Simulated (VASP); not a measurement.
# GaF3 (Pmmm) in VASP: single point with PBEsol

Aim: the single point of GaF3 with PBEsol.

Program: VASP 6.6.1. These are calculated values, not measurements. Logs are shortened: lines on timing, memory, paths and dates and some standing lists are left out, and cuts for length are marked.

**1. The cell of the first run**

The structure is orthorhombic, space group Pmmm (No. 47). The conventional cell has a = 3.819 Å, b = 6.312 Å, c = 7.518 Å, α = 90.00°, β = 90.00°, γ = 90.00°. Within 2.5 Å of Ga (site symmetry mm2) lie 6 F at 1.86 to 1.94 Å. Within 2.5 Å of Ga (site symmetry mmm) lie 6 F at 1.91 to 1.97 Å. F (site symmetry mm2) has 2 Ga at 1.91 Å within 2.5 Å. Within 2.5 Å of F (site symmetry mmm) lie 2 Ga at 1.86 Å and 4 F at 2.45 Å. F (site symmetry mmm) has 2 Ga at 1.90 Å within 2.5 Å. F (site symmetry m) has 2 Ga at 1.94 to 1.97 Å and 2 F at 2.45 to 2.49 Å within 2.6 Å. Within 2.5 Å of F (site symmetry mmm) lie 2 Ga at 1.91 Å.

**2. Single point, PBEsol**

The input, INCAR:

```
  PREC = Accurate
  ENCUT = 520
  EDIFF = 1E-6
  ISMEAR = 0
  SIGMA = 0.02
  LREAL = F
  LASPH = T
  NELM = 60
  ALGO = Normal
  ISIF = 2
  LWAVE = F
  LCHARG = F
  GGA = PS
  NBANDS = 63
```

The input, KPOINTS:

```
regular mesh
0
Gamma
  6 4 4
```

The input, POSCAR:

```
GaF3
1.0
    3.8185281000      0.0000000000      0.0000000000
    0.0000000000      6.3117961000      0.0000000000
    0.0000000000      0.0000000000      7.5181572000
Ga F
3 9
Direct
    0.0000000000      0.0000000000      0.2477580000
    0.0000000000      0.0000000000      0.7522420000
    0.0000000000      0.5000000000      0.0000000000
    0.5000000000      0.0000000000      0.2605270000
    0.0000000000      0.0000000000      0.0000000000
    0.0000000000      0.0000000000      0.5000000000
    0.0000000000      0.6972050000      0.2031000000
    0.0000000000      0.3027950000      0.2031000000
    0.5000000000      0.0000000000      0.7394730000
    0.0000000000      0.6972050000      0.7969000000
    0.0000000000      0.3027950000      0.7969000000
    0.5000000000      0.5000000000      0.0000000000
```

Potentials or basis: VASP PAW PBE potentials, release 64 (Ga_d, F).

Command:

```bash
cat potpaw_PBE.64/Ga_d/POTCAR potpaw_PBE.64/F/POTCAR > POTCAR
mpirun -np 1 vasp_std > vasp.out
```

OUTCAR:

```text
PREC = Accurate
   ENCUT = 520
   EDIFF = 1E-6
   ISMEAR = 0
   LREAL = F
   LASPH = T
   NELM = 60
   ISIF = 2
   GGA = PS

 ion  position               nearest neighbor table
   1  0.000  0.000  0.248-   5 1.86   6 1.90   4 1.91   4 1.91   8 1.94   7 1.94
   2  0.000  0.000  0.752-   5 1.86   6 1.90   9 1.91   9 1.91  11 1.94  10 1.94
   3  0.000  0.500  0.000-  12 1.91  12 1.91  10 1.97  11 1.97   7 1.97   8 1.97
   4  0.500  0.000  0.261-   1 1.91   1 1.91
   5  0.000  0.000  0.000-   1 1.86   2 1.86
   6  0.000  0.000  0.500-   1 1.90   2 1.90
   7  0.000  0.697  0.203-   1 1.94   3 1.97
   8  0.000  0.303  0.203-   1 1.94   3 1.97
   9  0.500  0.000  0.739-   2 1.91   2 1.91
  10  0.000  0.697  0.797-   2 1.94   3 1.97
  11  0.000  0.303  0.797-   2 1.94   3 1.97
  12  0.500  0.500  0.000-   3 1.91   3 1.91

  LATTYP: Found a simple orthorhombic cell.
 ALAT       =     3.8185281000
 B/A-ratio  =     1.6529395450
 C/A-ratio  =     1.9688626097

  Lattice vectors:

 A1 = (   3.8185281000,   0.0000000000,   0.0000000000)
 A2 = (   0.0000000000,   6.3117961000,   0.0000000000)
 A3 = (   0.0000000000,   0.0000000000,   7.5181572000)

Analysis of symmetry for initial positions (statically):
=====================================================================
 Subroutine PRICEL returns:
 Original cell was already a primitive cell.

 Routine SETGRP: Setting up the symmetry group for a
 simple orthorhombic supercell.

 Subroutine GETGRP returns: Found  8 space group operations
 (whereof  8 operations were pure point group operations)
 out of a pool of  8 trial point group operations.

The static configuration has the point symmetry D_2h.

Analysis of symmetry for dynamics (positions and initial velocities):
=====================================================================
 Subroutine PRICEL returns:
 Original cell was already a primitive cell.

 Routine SETGRP: Setting up the symmetry group for a
 simple orthorhombic supercell.

 Subroutine GETGRP returns: Found  8 space group operations
 (whereof  8 operations were pure point group operations)
 out of a pool of  8 trial point group operations.

The dynamic configuration has the point symmetry D_2h.

 Subroutine INISYM returns: Found  8 space group operations
 (whereof  8 operations are pure point group operations),
 and found     1 'primitive' translations

[... 125 lines left out ...]
   NELECT =     102.0000    total number of electrons
   NUPDOWN=      -1.0000    fix difference up-down
   EMIN   =  10.00;   EMAX   =-10.00  energy-range for DOS
   EFERMI =   0.00;   METHOD = LEGACY
   ISMEAR =     0;   SIGMA  =   0.02  broadening in eV -4-tet -1-fermi 0-gaus
   EFERMI_NEDOS =   21; number of points for ismear=-14 and -15
   IALGO  =     38    algorithm
   IMIX   =      4    mixing-type and parameters
     AMIX     =   0.40;   BMIX     =  1.00
     AMIX_MAG =   1.60;   BMIX_MAG =  1.00
  volume/ion in A,a.u.               =      15.10       101.90
  Fermi-wavevector in a.u.,A,eV,Ry     =   1.351724  2.554388 24.860000  1.827158
  Thomas-Fermi vector in A             =   2.479122
   LORBIT       =      0    0 simple, 1 ext, 2 COOP (PROOUT), +10 PAW based schemes
   GGA     = PS    functional components
   LHFCALC =     F    Hartree Fock is set to
   AEXX    =    0.0000 exact exchange contribution
   IVDW    =     0    specifies the selected vdW correction
   LEPSILON=     F    determine dielectric tensor
   LRPA    =     F    only Hartree local field effects (RPA)
 non-spin polarized calculation
 Gauss-broadening in eV      SIGMA  =   0.02
  energy-cutoff  :      520.00
  volume of cell :      181.20
 maximum number of plane-waves:      4912
   NGX = 15   NGY = 23   NGZ = 27

 number of electron     101.9999959 magnetization

 Free energy of the ion-electron system (eV)
  ---------------------------------------------------
  ext. energy  EPLUGINS =         0.00000000
  ---------------------------------------------------
  free energy    TOTEN  =       -58.14521035 eV

  energy without entropy =      -58.14521035  energy(sigma->0) =      -58.14521035

 E-fermi :  -2.8367     XC(G=0):  -8.4981

 val. band max:       -2.9963681720   @ k =   0.1667   0.0000   0.5000
 cond. band min:       0.7828095161   @ k =   0.0000   0.0000   0.0000
 fundamental gap:      3.7791776881
 Fermi energy:        -2.8366529415

 k-point     1 :       0.0000    0.0000    0.0000
  band No.  band energies     occupation
      1     -24.4815      2.00000
      2     -24.0129      2.00000
      3     -23.8302      2.00000
      4     -23.8245      2.00000
      5     -23.4922      2.00000
      6     -23.2582      2.00000
[... 1573 lines left out ...]
     62       9.3841      0.00000
     63      10.5755      0.00000

 [... further k-points ...]

------------------------ aborting loop because EDIFF is reached ----------------------------------------

  FORCE on cell =-STRESS in cart. coord.  units (eV):
  Direction    XX          YY          ZZ          XY          YZ          ZX
  --------------------------------------------------------------------------------------
  -------------------------------------------------------------------------------------
  Total       -3.7819977     -3.6916435     -3.8748701      0.0000000      0.0000000      0.0000000
  in kB      -33.4404022    -32.6414908    -34.2615795      0.0000000      0.0000000      0.0000000
  external PRESSURE =     -33.4478242 kB  Pullay stress =       0.0000000 kB

 VOLUME and BASIS-vectors are now :
 -----------------------------------------------------------------------------
  energy-cutoff  :      520.00
  volume of cell :      181.20
      direct lattice vectors                 reciprocal lattice vectors
     3.818528100  0.000000000  0.000000000     0.261881011  0.000000000  0.000000000
     0.000000000  6.311796100  0.000000000     0.000000000  0.158433508  0.000000000
     0.000000000  0.000000000  7.518157200     0.000000000  0.000000000  0.133011318

 POSITION                                       TOTAL-FORCE (eV/Angst)
 -----------------------------------------------------------------------------------
      0.00000      0.00000      1.86268         0.000000      0.000000     -0.078433
      0.00000      0.00000      5.65547         0.000000      0.000000      0.078433
      0.00000      3.15590      0.00000         0.000000      0.000000      0.000000
      1.90926      0.00000      1.95868         0.000000      0.000000     -0.017733
      0.00000      0.00000      0.00000         0.000000      0.000000      0.000000
      0.00000      0.00000      3.75908         0.000000      0.000000      0.000000
      0.00000      4.40062      1.52694         0.000000      0.069393     -0.139763
      0.00000      1.91118      1.52694         0.000000     -0.069393     -0.139763
      1.90926      0.00000      5.55947         0.000000      0.000000      0.017733
      0.00000      4.40062      5.99122         0.000000      0.069393      0.139763
      0.00000      1.91118      5.99122         0.000000     -0.069393      0.139763
      1.90926      3.15590      0.00000         0.000000      0.000000      0.000000
 -----------------------------------------------------------------------------------
    total drift:                               -0.000000      0.000000     -0.000000

  FREE ENERGIE OF THE ION-ELECTRON SYSTEM (eV)
  ---------------------------------------------------
  free  energy   TOTEN  =       -58.1452103518 eV

  energy  without entropy=      -58.1452103518  energy(sigma->0) =      -58.14521035
```

OSZICAR:

```text
N       E                     dE             d eps       ncg     rms          rms(c)
DAV:   1     0.154654135669E+04    0.15465E+04   -0.48386E+04  5595   0.237E+03
DAV:   2     0.231329302043E+03   -0.13152E+04   -0.12232E+04  5270   0.767E+02
DAV:   3    -0.424137962208E+02   -0.27374E+03   -0.26924E+03  4948   0.254E+02
DAV:   4    -0.631023005996E+02   -0.20689E+02   -0.20519E+02  5881   0.783E+01
DAV:   5    -0.636598015836E+02   -0.55750E+00   -0.55606E+00  5626   0.129E+01    0.135E+01
DAV:   6    -0.583468142819E+02    0.53130E+01   -0.16601E+01  7007   0.456E+01    0.472E+00
DAV:   7    -0.582359747912E+02    0.11084E+00   -0.13842E+00  5368   0.610E+00    0.310E+00
DAV:   8    -0.581568592243E+02    0.79116E-01   -0.42380E-01  5691   0.481E+00    0.824E-01
DAV:   9    -0.581435985576E+02    0.13261E-01   -0.69045E-02  6951   0.312E+00    0.171E-01
DAV:  10    -0.581449956207E+02   -0.13971E-02   -0.10782E-02  6597   0.731E-01    0.108E-01
DAV:  11    -0.581451755843E+02   -0.17996E-03   -0.18129E-03  5811   0.371E-01    0.293E-02
DAV:  12    -0.581452174479E+02   -0.41864E-04   -0.20030E-04  5935   0.149E-01    0.110E-02
DAV:  13    -0.581452148585E+02    0.25894E-05   -0.33892E-05  5282   0.632E-02    0.670E-03
DAV:  14    -0.581452109734E+02    0.38851E-05   -0.10613E-05  5747   0.284E-02    0.295E-03
DAV:  15    -0.581452103518E+02    0.62156E-06   -0.21450E-06  4171   0.961E-03
   1 F= -.58145210E+02 E0= -.58145210E+02  d E =-.852901E-31
```

Wall time 11 min (1 thread of Intel Xeon 8259CL, shared host); peak memory 0.45 GiB.

Results:

```yaml
Free_energy: -58.1452 eV
Pressure: -3.3 GPa
Largest_force: 0.156 eV/Å
Band_gap_on_the_k_mesh: 3.78 eV (least direct gap 3.78 eV)
```

Forces in eV/Å, atoms in the order of the input:
```
Ga   0.000  0.000 -0.078
Ga   0.000  0.000  0.078
Ga   0.000  0.000  0.000
F    0.000  0.000 -0.018
F    0.000  0.000  0.000
F    0.000  0.000  0.000
F    0.000  0.069 -0.140
F    0.000 -0.069 -0.140
F    0.000  0.000  0.018
F    0.000  0.069  0.140
F    0.000 -0.069  0.140
F    0.000  0.000  0.000
```

Caveat: the cell stands under tension; the PAW data sets were made with another functional, which shifts forces and pressure a little.
